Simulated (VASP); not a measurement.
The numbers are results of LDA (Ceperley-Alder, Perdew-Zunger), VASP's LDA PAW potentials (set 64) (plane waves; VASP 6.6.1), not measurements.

VASP input:

File KPOINTS:
```
Automatic
0
G
 4 4 4
0 0 0
```

**INCAR**
```
! general
SYSTEM  = CsSnI3
PREC    = Accurate
ENCUT   = 400   ! plane-wave cut-off (eV)
LREAL   = .False.
LASPH   = .True.   ! aspherical one-centre terms

! electronic loop
EDIFF   = 1E-6
NELM    = 100
ALGO    = Normal
LMAXMIX = 4   ! l cut-off of mixed one-centre charges

! smearing
ISMEAR  = 0
SIGMA   = 0.05   ! width (eV)

! ions
IBRION  = 2
NSW     = 60
ISIF    = 3
EDIFFG  = -0.02

! output
LWAVE   = .False.
LCHARG  = .False.
```

POSCAR:
```
CsSnI3
1
    6.0242597090     0.0000000000     0.0000000000
    0.0000000000     6.0242597090     0.0000000000
   -0.0000000000    -0.0000000000     6.0242597090
Cs Sn I
1 1 3
Direct
  0.0000000000   0.0000000000   0.0000000000
  0.5000000000   0.5000000000   0.5000000000
  0.5000000000   0.0000000000   0.5000000000
  0.0000000000   0.5000000000   0.5000000000
  0.5000000000   0.5000000000   0.0000000000
```

POTCAR, in this order: Cs_sv Sn_d I (LDA.64 set). Program: vasp_std.

Output of the run:

**OSZICAR**
```
       N       E                     dE             d eps       ncg     rms          rms(c)
DAV:   1     0.324372859357E+03    0.32437E+03   -0.16213E+04   520   0.131E+03
DAV:   2     0.210672791479E+02   -0.30331E+03   -0.29785E+03   620   0.286E+02
DAV:   3    -0.147620397504E+02   -0.35829E+02   -0.35414E+02   604   0.114E+02
DAV:   4    -0.161822570410E+02   -0.14202E+01   -0.14174E+01   736   0.266E+01
DAV:   5    -0.162099180633E+02   -0.27661E-01   -0.27626E-01   738   0.306E+00    0.518E+00
DAV:   6    -0.160331153630E+02    0.17680E+00   -0.31515E-01   690   0.328E+00    0.342E+00
DAV:   7    -0.160073174291E+02    0.25798E-01   -0.22888E-01   704   0.219E+00    0.743E-01
DAV:   8    -0.160044077063E+02    0.29097E-02   -0.35249E-02   620   0.128E+00    0.261E-01
DAV:   9    -0.160044054067E+02    0.22996E-05   -0.14229E-03   698   0.233E-01    0.105E-01
DAV:  10    -0.160043899121E+02    0.15495E-04   -0.40658E-04   656   0.136E-01    0.420E-02
DAV:  11    -0.160043778530E+02    0.12059E-04   -0.10009E-04   652   0.693E-02    0.120E-02
DAV:  12    -0.160043778330E+02    0.19999E-07   -0.10874E-05   672   0.206E-02    0.118E-02
DAV:  13    -0.160043777214E+02    0.11165E-06   -0.33596E-07   418   0.379E-03
   1 F= -.16004378E+02 E0= -.16003775E+02  d E =-.160044E+02
       N       E                     dE             d eps       ncg     rms          rms(c)
DAV:   1    -0.160429604509E+02   -0.38583E-01   -0.78320E-01   640   0.819E+00    0.103E+00
DAV:   2    -0.160143237367E+02    0.28637E-01   -0.51358E-02   662   0.214E+00    0.439E-01
DAV:   3    -0.160071890460E+02    0.71347E-02   -0.21168E-02   702   0.119E+00    0.163E-01
DAV:   4    -0.160069325414E+02    0.25650E-03   -0.54594E-04   580   0.155E-01    0.139E-01
DAV:   5    -0.160068011018E+02    0.13144E-03   -0.21616E-04   776   0.118E-01    0.341E-02
DAV:   6    -0.160067951753E+02    0.59265E-05   -0.39632E-05   654   0.610E-02    0.598E-03
DAV:   7    -0.160067949158E+02    0.25958E-06   -0.14313E-06   362   0.739E-03
   2 F= -.16006795E+02 E0= -.16006191E+02  d E =-.241719E-02
```

File OUTCAR:
```
------------------------ aborting loop because EDIFF is reached ----------------------------------------
  FORCE on cell =-STRESS in cart. coord.  units (eV):
  Direction    XX          YY          ZZ          XY          YZ          ZX
  --------------------------------------------------------------------------------------
  Total        0.0546620      0.0546620      0.0546620      0.0000000      0.0000000     -0.0000000
  in kB        0.3962118      0.3962118      0.3962118      0.0000000      0.0000000     -0.0000000
  external PRESSURE =       0.3962118 kB  Pullay stress =       0.0000000 kB
  volume of cell :      221.04
      direct lattice vectors                 reciprocal lattice vectors
     6.046297416 -0.000000000 -0.000000000     0.165390475 -0.000000000 -0.000000000
     0.000000000  6.046297416 -0.000000000     0.000000000  0.165390475  0.000000000
     0.000000000 -0.000000000  6.046297416     0.000000000  0.000000000  0.165390475
 POSITION                                       TOTAL-FORCE (eV/Angst)
 -----------------------------------------------------------------------------------
      0.00000      0.00000      0.00000         0.000000     -0.000000      0.000000
      3.02315      3.02315      3.02315        -0.000000      0.000000      0.000000
      3.02315     -0.00000      3.02315         0.000000     -0.000000      0.000000
      0.00000      3.02315      3.02315         0.000000     -0.000000      0.000000
      3.02315      3.02315     -0.00000         0.000000     -0.000000      0.000000
 -----------------------------------------------------------------------------------
    total drift:                               -0.000000      0.000000     -0.000000
  FREE ENERGIE OF THE ION-ELECTRON SYSTEM (eV)
  ---------------------------------------------------
  free  energy   TOTEN  =       -16.0067949158 eV

  energy  without entropy=      -16.0055868209  energy(sigma->0) =      -16.00619087

 reached required accuracy - stopping structural energy minimisation
```
(Selected blocks of OUTCAR.)

**CONTCAR**
```
CsSnI3
   1.00000000000000
     6.0462974161898284   -0.0000000000000000   -0.0000000000000000
     0.0000000000000000    6.0462974161898284   -0.0000000000000000
     0.0000000000000000   -0.0000000000000000    6.0462974161898284
  Cs              Sn              I
     1     1     3
Direct
     0.0000000000000000    0.0000000000000000    0.0000000000000000
     0.5000000000000000    0.5000000000000000    0.5000000000000000
     0.5000000000000000    0.0000000000000000    0.5000000000000000
     0.0000000000000000    0.5000000000000000    0.5000000000000000
     0.5000000000000000    0.5000000000000000    0.0000000000000000
```

The compound is CsSnI3 in the cubic perovskite structure, the ideal cubic form; the compound distorts at low or room temperature. This run relaxes it. Symmetry was kept, so distortions that lower it aren't found. The start is the result of an earlier pass.
